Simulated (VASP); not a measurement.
# Ti3Ag4N4 (an interface model) in VASP: relaxation of the atoms with LDA

Aim: the relaxation of the atoms of Ti3Ag4N4 (an interface model) with LDA.

Everything below comes from runs of VASP 6.6.1. Logs are shortened: lines on timing, memory, paths and dates and some standing lists are left out, and cuts for length are marked.

### Step 1. Starting point

The cell holds a interface, 11 atoms: a = 2.953 Å, b = 2.953 Å, c = 27.971 Å, α = 90.00°, β = 90.00°, γ = 120.00°.

The cell was built by a generator and needn't be a form met in nature.

### Step 2. Relaxation of the atoms, LDA

The input, INCAR:

```
SYSTEM = Ti3Ag4N4
ALGO     = Normal         ! electronic algorithm
DIPOL    = 0.5 0.5 0.461
EDIFF    = 1E-6           ! SCF threshold, eV
EDIFFG   = -0.02          ! ionic threshold
ENCUT    = 520            ! plane-wave cutoff, eV
GGA      = CA             ! functional
IBRION   = 2              ! ionic algorithm
IDIPOL   = 3            
ISIF     = 2              ! what is computed and relaxed
ISMEAR   = 1              ! smearing method
KPAR     = 4            
LASPH    = .True.         ! aspherical terms in the spheres
LCHARG   = .False.        ! write CHGCAR
LDIPOL   = .True.       
LREAL    = .False.        ! projectors in reciprocal space
LWAVE    = .False.        ! write WAVECAR
NELM     = 120            ! most SCF steps
NSW      = 90             ! ionic steps
PREC     = Accurate       ! precision mode
SIGMA    = 0.1            ! smearing width, eV
```

The input, KPOINTS:

```
k-points
0
Gamma
  13 13 1
  0 0 0
```

The input, POSCAR:

```
Ti3Ag4N4
1.0
    2.9525243200      0.0000000000      0.0000000000
   -1.4762622100      2.5569611500      0.0000000000
    0.0000000000      0.0000000000     27.9712515000
N Ti Ag
4 3 4
Selective dynamics
Direct
    0.3333330000      0.6666670000      0.2145059500  F F F
    0.0000000000      0.0000000000      0.3006937700  T T T
    0.6666670000      0.3333330000      0.3868780300  T T T
    0.3333330000      0.6666670000      0.4730658400  T T T
    0.6666670000      0.3333330000      0.2575980900  T T T
    0.3333330000      0.6666670000      0.3437859000  T T T
    0.0000000000      0.0000000000      0.4299701700  T T T
    0.3333330000      0.6666670000      0.5481429300  T T T
    1.0000000000      0.0000000000      0.6272576200  T T T
    0.6666660000      0.3333340000      0.7063793600  T T T
    0.3333330000      0.6666670000      0.7854940500  T T T
```

Potentials or basis: VASP PAW LDA potentials, release 64 (N, Ti_sv, Ag).

Started as:

```
> cat potpaw_LDA.64/N/POTCAR potpaw_LDA.64/Ti_sv/POTCAR potpaw_LDA.64/Ag/POTCAR > POTCAR
> mpirun -np 4 vasp_std > vasp.out
```

OUTCAR:

```text
SYSTEM = Ti3Ag4N4
   EDIFF = 1E-6
   EDIFFG = -0.02
   ENCUT = 520
   GGA = CA
   IBRION = 2
   ISIF = 2
   ISMEAR = 1
   LASPH = .True.
   LREAL = .False.
   NELM = 120
   NSW = 90
   PREC = Accurate

 ion  position               nearest neighbor table
   1  0.333  0.667  0.215-   5 2.09   5 2.09   5 2.09
   2  0.000  0.000  0.301-   6 2.09   6 2.09   6 2.09   5 2.09   5 2.09   5 2.09
   3  0.667  0.333  0.387-   6 2.09   6 2.09   7 2.09   7 2.09   7 2.09   6 2.09
   4  0.333  0.667  0.473-   7 2.09   7 2.09   7 2.09   8 2.10
   5  0.667  0.333  0.258-   1 2.09   1 2.09   1 2.09   2 2.09   2 2.09   2 2.09
   6  0.333  0.667  0.344-   3 2.09   2 2.09   3 2.09   2 2.09   2 2.09   3 2.09
   7  0.000  0.000  0.430-   3 2.09   3 2.09   3 2.09   4 2.09   4 2.09   4 2.09
   8  0.333  0.667  0.548-   4 2.10   9 2.79   9 2.79   9 2.79
   9  0.000  0.000  0.627-   8 2.79   8 2.79   8 2.79  10 2.79  10 2.79  10 2.79
  10  0.667  0.333  0.706-  11 2.79  11 2.79  11 2.79   9 2.79   9 2.79   9 2.79
  11  0.333  0.667  0.785-  10 2.79  10 2.79  10 2.79

  LATTYP: Found a hexagonal cell.
 ALAT       =     2.9525243200
 C/A-ratio  =     9.4736735310

  Lattice vectors:

 A1 = (   2.9525243200,   0.0000000000,   0.0000000000)
 A2 = (  -1.4762622100,   2.5569611500,   0.0000000000)
 A3 = (   0.0000000000,   0.0000000000,  27.9712515000)

Analysis of symmetry for initial positions (statically):
=====================================================================
 Subroutine PRICEL returns:
 Original cell was already a primitive cell.

 Routine SETGRP: Setting up the symmetry group for a
 hexagonal supercell.

 Subroutine GETGRP returns: Found  6 space group operations
 (whereof  6 operations were pure point group operations)
 out of a pool of 24 trial point group operations.

The static configuration has the point symmetry C_3v.

Analysis of symmetry for dynamics (positions and initial velocities):
=====================================================================
 Subroutine PRICEL returns:
 Original cell was already a primitive cell.

 Routine SETGRP: Setting up the symmetry group for a
 hexagonal supercell.

 Subroutine GETGRP returns: Found  6 space group operations
 (whereof  6 operations were pure point group operations)
 out of a pool of 24 trial point group operations.

The dynamic configuration has the point symmetry C_3v.

Analysis of constrained symmetry for selective dynamics:
=====================================================================
 Subroutine PRICEL returns:
 Original cell was already a primitive cell.

 Routine SETGRP: Setting up the symmetry group for a
 hexagonal supercell.

 Subroutine GETGRP returns: Found  6 space group operations
 (whereof  6 operations were pure point group operations)
 out of a pool of 24 trial point group operations.

The constrained configuration has the point symmetry C_3v.

 Subroutine INISYM returns: Found  6 space group operations
 (whereof  6 operations are pure point group operations),
 and found     1 'primitive' translations

----------------------------------------------------------------------------------------

                                     Primitive cell

  volume of cell :     211.1687

  direct lattice vectors                    reciprocal lattice vectors
     2.952524320  0.000000000  0.000000000     0.338693230  0.195544628  0.000000000
    -1.476262210  2.556961150  0.000000000     0.000000000  0.391089243  0.000000000
     0.000000000  0.000000000 27.971251500     0.000000000  0.000000000  0.035750992

  length of vectors
     2.952524320  2.952524417 27.971251500     0.391089256  0.391089243  0.035750992

  position of ions in fractional coordinates (direct lattice)
     0.333333000  0.666667000  0.214505950
     0.000000000  0.000000000  0.300693770
     0.666667000  0.333333000  0.386878030
     0.333333000  0.666667000  0.473065840
[... 74 lines left out ...]
   dimension x,y,z NGX =    24 NGY =   24 NGZ =  210
   dimension x,y,z NGXF=    48 NGYF=   48 NGZF=  420
   ions per type =               4   3   4
   NGX,Y,Z   is equivalent  to a cutoff of  13.51, 13.51, 12.48 a.u.
   NGXF,Y,Z  is equivalent  to a cutoff of  27.03, 27.03, 24.96 a.u.
 SYSTEM =  Ti3Ag4N4
   PREC   = accura    normal or accurate (medium, high low for compatibility)
   ISTART =      0    job   : 0-new  1-cont  2-samecut
   ICHARG =      2    charge: 1-file 2-atom 10-const
   ISPIN  =      1    spin polarized calculation?
   LNONCOLLINEAR =      F non collinear calculations
   LSORBIT =      F    spin-orbit coupling
   LASPH  =      T    aspherical Exc in radial PAW
   ENCUT  =  520.0 eV  38.22 Ry    6.18 a.u.   5.49  5.49 52.01*2*pi/ulx,y,z
   NELM   =    120;   NELMIN=  2; NELMDL= -5     # of ELM steps
   EDIFF  = 0.1E-05   stopping-criterion for ELM
   LREAL  =      F    real-space projection
   EDIFFG = -.2E-01   stopping-criterion for IOM
   NSW    =     90    number of steps for IOM
   IBRION =      2    ionic relax: 0-MD 1-quasi-New 2-CG
   NFREE  =      1    steps in history (QN), initial steepest desc. (CG)
   ISIF   =      2    stress and relaxation
   ISYM   =      2    0-nonsym 1-usesym 2-fastsym
   POTIM  = 0.5000    time-step for ionic-motion
   TEBEG  =    0.0;   TEEND  =   0.0 temperature during run
   PSTRESS=    0.0 pullay stress
   NELECT =     100.0000    total number of electrons
   NUPDOWN=      -1.0000    fix difference up-down
   EMIN   =  10.00;   EMAX   =-10.00  energy-range for DOS
   EFERMI =   0.00;   METHOD = LEGACY
   ISMEAR =     1;   SIGMA  =   0.10  broadening in eV -4-tet -1-fermi 0-gaus
   EFERMI_NEDOS =   21; number of points for ismear=-14 and -15
   IALGO  =     38    algorithm
   IMIX   =      4    mixing-type and parameters
     AMIX     =   0.40;   BMIX     =  1.00
     AMIX_MAG =   1.60;   BMIX_MAG =  1.00
  volume/ion in A,a.u.               =      19.20       129.55
  Fermi-wavevector in a.u.,A,eV,Ry     =   1.276042  2.411370 22.154140  1.628283
  Thomas-Fermi vector in A             =   2.408720
   LORBIT       =      0    0 simple, 1 ext, 2 COOP (PROOUT), +10 PAW based schemes
   GGA     = CA    functional components
   LHFCALC =     F    Hartree Fock is set to
   AEXX    =    0.0000 exact exchange contribution
   IVDW    =     0    specifies the selected vdW correction
   LEPSILON=     F    determine dielectric tensor
   LRPA    =     F    only Hartree local field effects (RPA)
 conjugate gradient relaxation of ions
 non-spin polarized calculation
 Methfessel and Paxton  Order N= 1 SIGMA  =   0.10
  energy-cutoff  :      520.00
  volume of cell :      211.17
 maximum number of plane-waves:      5781
 NGX is ok and might be reduce to    24
   NGX = 11   NGY = 11   NGZ =105

--------------------------------------- Ionic step        1  -------------------------------------------

 number of electron     100.0000012 magnetization

 Free energy of the ion-electron system (eV)
  ---------------------------------------------------
  ext. energy  EPLUGINS =         0.00000000
  ---------------------------------------------------
  free energy    TOTEN  =       -84.86857872 eV

  energy without entropy =      -84.87081661  energy(sigma->0) =      -84.86932468

------------------------ aborting loop because EDIFF is reached ----------------------------------------

  FORCE on cell =-STRESS in cart. coord.  units (eV):
  Direction    XX          YY          ZZ          XY          YZ          ZX
  --------------------------------------------------------------------------------------
  -------------------------------------------------------------------------------------
  Total       -5.6662366     -5.6662370     -7.4397070      0.0000001      0.0000000      0.0000000
  in kB      -42.9908246    -42.9908274    -56.4464847      0.0000008      0.0000000      0.0000000
  external PRESSURE =     -47.4760456 kB  Pullay stress =       0.0000000 kB
[... 26 lines left out ...]
  FREE ENERGIE OF THE ION-ELECTRON SYSTEM (eV)
  ---------------------------------------------------
  free  energy   TOTEN  =       -84.8685787186 eV

  energy  without entropy=      -84.8708166112  energy(sigma->0) =      -84.86932468

 dipolmoment           0.000000      0.000000      0.045731 electrons x Angstroem

--------------------------------------- Ionic step        2  -------------------------------------------

 number of electron     100.0000011 magnetization

------------------------ aborting loop because EDIFF is reached ----------------------------------------
[... 79 lines left out ...]
  FREE ENERGIE OF THE ION-ELECTRON SYSTEM (eV)
  ---------------------------------------------------
  free  energy   TOTEN  =       -86.5252543664 eV

  energy  without entropy=      -86.5224006690  energy(sigma->0) =      -86.52430313

[... ionic steps 4 to 30 ...]

--------------------------------------- Ionic step       31  -------------------------------------------

 number of electron     100.0000013 magnetization

------------------------ aborting loop because EDIFF is reached ----------------------------------------
[... 85 lines left out ...]
--------------------------------------- Ionic step       33  -------------------------------------------

 number of electron     100.0000013 magnetization

 dipolmoment           0.000000      0.000000     -0.107026 electrons x Angstroem

 Free energy of the ion-electron system (eV)
  ---------------------------------------------------
  ext. energy  EPLUGINS =         0.00000000
  ---------------------------------------------------
  free energy    TOTEN  =       -86.78747769 eV

  energy without entropy =      -86.78586006  energy(sigma->0) =      -86.78693848

 E-fermi :   3.3448     XC(G=0):  -8.6590

 val. band max:        3.3370840942   @ k =   0.4615   0.0769   0.0000
 cond. band min:       3.3839774191   @ k =   0.3846   0.0769   0.0000
 fundamental gap:      0.0468933249
 Fermi energy:         3.3448074504

 k-point     1 :       0.0000    0.0000    0.0000
  band No.  band energies     occupation
      1     -53.8709      2.00000
      2     -53.4459      2.00000
      3     -52.6718      2.00000
      4     -30.6342      2.00000
      5     -30.2826      2.00000
      6     -30.2826      2.00000
[... 1312 lines left out ...]
     59       6.8054      0.00000
     60       6.8756      0.00000

------------------------ aborting loop because EDIFF is reached ----------------------------------------

 vacuum level on the upper side and lower side of the slab       (xc-potential included)        -1.571         1.087

  FORCE on cell =-STRESS in cart. coord.  units (eV):
  Direction    XX          YY          ZZ          XY          YZ          ZX
  --------------------------------------------------------------------------------------
  -------------------------------------------------------------------------------------
  Total       -0.6816446     -0.6816447     -0.0900183      0.0000000      0.0000000      0.0000000
  in kB       -5.1717687     -5.1717690     -0.6829864      0.0000001      0.0000000      0.0000000
  external PRESSURE =      -3.6755081 kB  Pullay stress =       0.0000000 kB
[... 26 lines left out ...]
  FREE ENERGIE OF THE ION-ELECTRON SYSTEM (eV)
  ---------------------------------------------------
  free  energy   TOTEN  =       -86.7874776871 eV

  energy  without entropy=      -86.7858600584  energy(sigma->0) =      -86.78693848

 reached required accuracy - stopping structural energy minimisation

 vacuum level on the upper side and lower side of the slab         7.644        10.351
```

It took 83 min on 4 MPI ranks of Intel Xeon Platinum 8175M at 2.50GHz (Skylake/Cascade Lake), shared host; peak memory 0.43 GiB.

Results:

- Free energy: -86.7875 eV
- Energy gained by relaxing: 174.4 meV/atom
- Ionic steps: 33
- Band gap on the k mesh: none (metal or under the smearing width)

The path:
```csv
step,energy change (eV),largest force (eV/Å),pressure (GPa)
1,0.0000,5.7636,-4.75
2,-1.6562,2.3571,-3.15
3,-1.6567,2.3024,-3.08
4,-1.7590,1.1880,-3.20
5,-1.7590,1.1950,-3.20
6,-1.7762,1.1201,-3.36
7,-1.7831,1.0257,-3.52
8,-1.7947,0.9635,-3.45
9,-1.8006,0.8756,-3.34
10,-1.8119,0.7784,-3.25
11,-1.8349,0.4860,-2.99
12,-1.8332,0.7501,-2.38
13,-1.8421,0.4157,-2.71
14,-1.8569,0.2242,-2.63
15,-1.8612,0.2348,-2.53
16,-1.8669,0.2400,-2.35
17,-1.8689,0.2474,-2.16
18,-1.8742,0.2118,-2.09
19,-1.8760,0.1869,-2.01
20,-1.8812,0.1765,-1.92
21,-1.8869,0.3389,-1.64
22,-1.8901,0.2972,-1.57
23,-1.8975,0.2414,-1.36
24,-1.9031,0.2486,-0.94
25,-1.9074,0.2125,-0.85
26,-1.9132,0.1914,-0.55
27,-1.9157,0.1392,-0.54
28,-1.9168,0.0914,-0.52
29,-1.9180,0.0771,-0.46
30,-1.9181,0.0738,-0.44
31,-1.9187,0.0401,-0.38
32,-1.9187,0.0338,-0.36
33,-1.9189,0.0275,-0.37
```

Final structure:
```yaml
crystal:
  lattice:
    - [2.95252, 0.00000, 0.00000]
    - [-1.47626, 2.55696, 0.00000]
    - [0.00000, 0.00000, 27.97125]
  atoms:
    - { symbol: N, position: [0.33333, 0.66667, 0.21451] }
    - { symbol: N, position: [0.00000, 0.00000, 0.29546] }
    - { symbol: N, position: [0.66667, 0.33333, 0.37836] }
    - { symbol: N, position: [0.33333, 0.66667, 0.45896] }
    - { symbol: Ti, position: [0.66667, 0.33333, 0.24244] }
    - { symbol: Ti, position: [0.33333, 0.66667, 0.33544] }
    - { symbol: Ti, position: [0.00000, 0.00000, 0.42684] }
    - { symbol: Ag, position: [0.33333, 0.66667, 0.53526] }
    - { symbol: Ag, position: [0.00000, 0.00000, 0.61397] }
    - { symbol: Ag, position: [0.66667, 0.33333, 0.69403] }
    - { symbol: Ag, position: [0.33333, 0.66667, 0.77283] }
```
